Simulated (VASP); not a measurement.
These are PBEsol GGA, VASP's PBE PAW potentials (set 64) (plane waves; VASP) values and carry that method's errors.

A VASP calculation is set up with these files.

KPOINTS:
```
Automatic mesh
0
Gamma
6 6 6
0 0 0
```

### INCAR
```
ALGO  =  Normal
EDIFF  =  1E-7
EDIFFG  =  -0.01
ENCUT  =  600
GGA  =  PS
IBRION  =  2
ISIF  =  3
ISMEAR  =  0
LASPH  =  .TRUE.
LCHARG  =  .FALSE.
LREAL  =  .FALSE.
LWAVE  =  .FALSE.
NELM  =  100
NSW  =  40
PREC  =  Accurate
PSTRESS  =  20
SIGMA  =  0.05
SYSTEM  =  Li2S
```

File POSCAR:
```
Li2S
1
    0.0000000000     2.7864246869     2.7864246869
    2.7864246869    -0.0000000000     2.7864246869
    2.7864246869     2.7864246869     0.0000000000
Li S
2 1
Direct
  0.2500000000   0.2500000000   0.2500000000
  0.7500000000   0.7500000000   0.7500000000
  0.0000000000   0.0000000000   0.0000000000
```

POTCAR, in this order: Li_sv S (PBE.64 set). Program: vasp_std.

Output

**OSZICAR**
```
       N       E                     dE             d eps       ncg     rms          rms(c)
DAV:   1     0.444626054206E+02    0.44463E+02   -0.63428E+03   320   0.129E+03
DAV:   2    -0.658215218583E+01   -0.51045E+02   -0.47669E+02   410   0.217E+02
DAV:   3    -0.124059329518E+02   -0.58238E+01   -0.58024E+01   528   0.589E+01
DAV:   4    -0.126514990905E+02   -0.24557E+00   -0.24521E+00   508   0.129E+01
DAV:   5    -0.126547135201E+02   -0.32144E-02   -0.32139E-02   476   0.149E+00    0.371E+00
DAV:   6    -0.123833317625E+02    0.27138E+00   -0.55374E-01   346   0.341E+00    0.273E+00
DAV:   7    -0.123593077515E+02    0.24024E-01   -0.17513E-01   452   0.210E+00    0.156E+00
DAV:   8    -0.123635597913E+02   -0.42520E-02   -0.27630E-02   412   0.125E+00    0.512E-01
DAV:   9    -0.123629852466E+02    0.57454E-03   -0.21077E-03   440   0.266E-01    0.210E-01
DAV:  10    -0.123632276267E+02   -0.24238E-03   -0.54871E-04   352   0.172E-01    0.106E-01
DAV:  11    -0.123632259062E+02    0.17205E-05   -0.33860E-05   454   0.549E-02    0.315E-02
DAV:  12    -0.123632270062E+02   -0.11000E-05   -0.50190E-06   370   0.186E-02    0.118E-02
DAV:  13    -0.123632268862E+02    0.12000E-06   -0.49599E-07   482   0.724E-03    0.484E-03
DAV:  14    -0.123632268335E+02    0.52676E-07   -0.85099E-08   236   0.311E-03
   1 F= -.11823105E+02 E0= -.11823105E+02  d E =-.118231E+02
```

File OUTCAR:
```
------------------------ aborting loop because EDIFF is reached ----------------------------------------
  FORCE on cell =-STRESS in cart. coord.  units (eV):
  Direction    XX          YY          ZZ          XY          YZ          ZX
  --------------------------------------------------------------------------------------
  Total        0.5402278      0.5402278      0.5402278      0.0000000     -0.0000000      0.0000000
  in kB       20.0039431     20.0039431     20.0039431      0.0000000     -0.0000000      0.0000000
  external PRESSURE =       0.0039431 kB  Pullay stress =      20.0000000 kB
  volume of cell :       43.27
      direct lattice vectors                 reciprocal lattice vectors
     0.000000000  2.786424687  2.786424687    -0.179441419  0.179441419  0.179441419
     2.786424687  0.000000000  2.786424687     0.179441419 -0.179441419  0.179441419
     2.786424687  2.786424687  0.000000000     0.179441419  0.179441419 -0.179441419
 POSITION                                       TOTAL-FORCE (eV/Angst)
 -----------------------------------------------------------------------------------
      1.39321      1.39321      1.39321         0.000000      0.000000      0.000000
      4.17964      4.17964      4.17964        -0.000000     -0.000000     -0.000000
      0.00000      0.00000      0.00000         0.000000      0.000000     -0.000000
 -----------------------------------------------------------------------------------
    total drift:                                0.000000     -0.000000      0.000000
  FREE ENERGIE OF THE ION-ELECTRON SYSTEM (eV)
  ---------------------------------------------------
  free  energy   TOTEN  =       -12.3632268335 eV

  energy  without entropy=      -12.3632268335  energy(sigma->0) =      -12.36322683
  enthalpy is  TOTEN    =       -11.8231054934 eV   P V=        0.5401213401

 reached required accuracy - stopping structural energy minimisation
```
(Selected blocks of OUTCAR.)

The compound is Li2S in the antifluorite structure. It was relaxed first under an external pressure of 2 GPa.
